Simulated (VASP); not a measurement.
Method: PBE GGA, VASP's PBE PAW potentials (set 64) (plane waves; VASP).

VASP ran on this input.

### POSCAR
```
Al4Ga4N8
5.4923260
  0.5772394005  -0.9998079508   0.0007415191
  0.5775720031   0.9999999790  -0.0003707595
  0.0002987807  -0.0005175034   0.9356354033
Al N Ga
4 8 4
Cart
  0.2870463447  -0.1664713238   0.4693826649
  0.2893233986   0.1644914883   0.0014734251
  0.5780672614   0.6684346467   0.0011942030
  0.8678447068  -0.1683833877   0.4696618867
  0.2817323270  -0.1634247811   0.8188893499
  0.2894550553   0.1579978052   0.3487762425
  0.5707255981   0.3374156155   0.8306160235
  0.5780858866   0.6745599925   0.3507008880
  0.5844421716  -0.6703443489   0.8287904424
  0.5770875592  -0.3251042697   0.3631690810
  0.8734025731  -0.1717442475   0.8169647041
  0.8657356189   0.1589467978   0.3606019798
  0.5759111224   0.3344943156   0.4698695731
  0.5789670017  -0.6671909835   0.4702424235
  0.5770247169  -0.3310557154   0.0024226306
  0.8657423092   0.1652651165   0.0020539608
```

KPOINTS:
```
K-points
0
G
  4 4 4
```

**INCAR**
```
SYSTEM = Al4Ga4N8
PREC = Accurate
ENCUT = 500
EDIFF = 1E-6
NELM = 100
ALGO = Normal
LREAL = Auto
LASPH = .TRUE.
ISMEAR = 0
SIGMA = 0.05
GGA = PE
LMAXMIX = 4
LWAVE = .TRUE.
LCHARG = .FALSE.
```

POTCAR, in this order: Al N Ga_d (PBE.64 set). Program: vasp_std.

What VASP printed:

### OSZICAR
```
       N       E                     dE             d eps       ncg     rms          rms(c)
DAV:   1     0.128217185793E+04    0.12822E+04   -0.44346E+04  3358   0.247E+03
DAV:   2     0.179597179440E+03   -0.11026E+04   -0.10537E+04  3232   0.741E+02
DAV:   3    -0.988385953383E+02   -0.27844E+03   -0.26849E+03  3636   0.236E+02
DAV:   4    -0.124950132877E+03   -0.26112E+02   -0.25933E+02  4024   0.781E+01
DAV:   5    -0.125800097886E+03   -0.84997E+00   -0.84663E+00  3832   0.149E+01    0.229E+01
DAV:   6    -0.107658670293E+03    0.18141E+02   -0.74086E+01  5592   0.655E+01    0.708E+00
DAV:   7    -0.108207025174E+03   -0.54835E+00   -0.80480E+00  3446   0.135E+01    0.550E+00
DAV:   8    -0.108195037202E+03    0.11988E-01   -0.11530E+00  4458   0.116E+01    0.134E+00
DAV:   9    -0.108139089228E+03    0.55948E-01   -0.32748E-01  4888   0.786E+00    0.602E-01
DAV:  10    -0.108140127219E+03   -0.10380E-02   -0.35853E-02  4122   0.162E+00    0.261E-01
DAV:  11    -0.108140921226E+03   -0.79401E-03   -0.66531E-03  4304   0.132E+00    0.605E-02
DAV:  12    -0.108141088704E+03   -0.16748E-03   -0.17376E-03  3842   0.744E-01    0.322E-02
DAV:  13    -0.108141164283E+03   -0.75579E-04   -0.70636E-04  4184   0.199E-01    0.217E-02
DAV:  14    -0.108141173941E+03   -0.96585E-05   -0.52825E-05  4468   0.135E-01    0.153E-02
DAV:  15    -0.108141176876E+03   -0.29342E-05   -0.26120E-05  4700   0.990E-02    0.545E-03
DAV:  16    -0.108141177689E+03   -0.81306E-06   -0.14160E-05  4058   0.406E-02    0.323E-03
DAV:  17    -0.108141177838E+03   -0.14964E-06   -0.20755E-06  2072   0.113E-02
   1 F= -.10814118E+03 E0= -.10814118E+03  d E =-.180595E-10
```

OUTCAR:
```
------------------------ aborting loop because EDIFF is reached ----------------------------------------
  FORCE on cell =-STRESS in cart. coord.  units (eV):
  Direction    XX          YY          ZZ          XY          YZ          ZX
  --------------------------------------------------------------------------------------
  Total       -0.0047146     -0.0097471     -0.0155257      0.0043583      0.0007148     -0.0004126
  in kB       -0.0421995     -0.0872449     -0.1389689      0.0390105      0.0063983     -0.0036929
  external PRESSURE =      -0.0894711 kB  Pullay stress =       0.0000000 kB
  volume of cell :      179.00
      direct lattice vectors                 reciprocal lattice vectors
     3.170386967 -5.491271203  0.004072664     0.157679208 -0.091071135 -0.000100724
     3.172213729  5.492325885 -0.002036332     0.157648897  0.091018635  0.000000000
     0.001641001 -0.002842297  5.138814652    -0.000062495  0.000108244  0.194597486
 POSITION                                       TOTAL-FORCE (eV/Angst)
 -----------------------------------------------------------------------------------
      1.57655     -0.91431      2.57800        -0.000853      0.002152     -0.009668
      1.58906      0.90344      0.00809        -0.000751     -0.001047      0.001110
      3.17493      3.67126      0.00656        -0.001437      0.001815     -0.009668
      4.76649     -0.92482      2.57954         0.001282      0.000127      0.001110
      1.54737     -0.89758      4.49761         0.000024      0.003575     -0.004799
      1.58978      0.86778      1.91559        -0.002753     -0.000115     -0.002745
      3.13461      1.85320      4.56201        -0.000517     -0.001570      0.004344
      3.17504      3.70490      1.92616        -0.003108      0.001767     -0.004799
      3.20995     -3.68175      4.55199         0.002313     -0.002741      0.005365
      3.16955     -1.78558      1.99464         0.001618     -0.000337      0.004344
      4.79701     -0.94328      4.48704         0.001476      0.002326     -0.002745
      4.75490      0.87299      1.98054         0.001217     -0.003374      0.005365
      3.16309      1.83715      2.58068        -0.003149      0.001752     -0.002381
      3.17988     -3.66443      2.58272         0.004391     -0.002753      0.008773
      3.16921     -1.81827      0.01331         0.000057      0.003603     -0.002381
      4.75494      0.90769      0.01128         0.000189     -0.005179      0.008773
 -----------------------------------------------------------------------------------
    total drift:                                0.005915      0.005775     -0.021654
  FREE ENERGIE OF THE ION-ELECTRON SYSTEM (eV)
  ---------------------------------------------------
  free  energy   TOTEN  =      -108.1411778384 eV

  energy  without entropy=     -108.1411778384  energy(sigma->0) =     -108.14117784
```
(Selected blocks of OUTCAR.)

### OUTCAR
```
 val. band max:        5.4280145678   @ k =   0.0000   0.0000   0.0000

 cond. band min:       8.2481112343   @ k =   0.0000   0.0000   0.0000


 Fermi energy:         5.6348016200

 k-point     1 :       0.0000    0.0000    0.0000
  band No.  band energies     occupation
      1      -9.9454      2.00000
      2      -9.0423      2.00000
      3      -8.9294      2.00000
      4      -8.7836      2.00000
      5      -8.7612      2.00000
      6      -8.5822      2.00000
      7      -8.3906      2.00000
      8      -8.2129      2.00000
      9      -7.5986      2.00000
     10      -7.5953      2.00000
     11      -7.5756      2.00000
     12      -7.5580      2.00000
     13      -7.5526      2.00000
     14      -7.5124      2.00000
     15      -7.5016      2.00000
     16      -7.4866      2.00000
     17      -7.4616      2.00000
     18      -7.4591      2.00000
     19      -7.4125      2.00000
     20      -7.4061      2.00000
     21      -7.3637      2.00000
     22      -7.0018      2.00000
     23      -6.8175      2.00000
     24      -6.6288      2.00000
     25      -6.5448      2.00000
     26      -6.2033      2.00000
     27      -6.0848      2.00000
     28      -5.9941      2.00000
     29      -1.0185      2.00000
     30      -0.5931      2.00000
     31      -0.3245      2.00000
     32      -0.1653      2.00000
     33       0.5608      2.00000
     34       0.8221      2.00000
     35       1.1363      2.00000
     36       1.7136      2.00000
     37       1.8273      2.00000
     38       1.9041      2.00000
     39       3.1242      2.00000
     40       3.1338      2.00000
     41       3.1467      2.00000
     42       3.4361      2.00000
     43       3.5053      2.00000
     44       3.5419      2.00000
     45       4.4684      2.00000
     46       4.4912      2.00000
     47       4.6094      2.00000
     48       4.7486      2.00000
     49       4.7532      2.00000
     50       5.3524      2.00000
     51       5.4145      2.00000
...
```
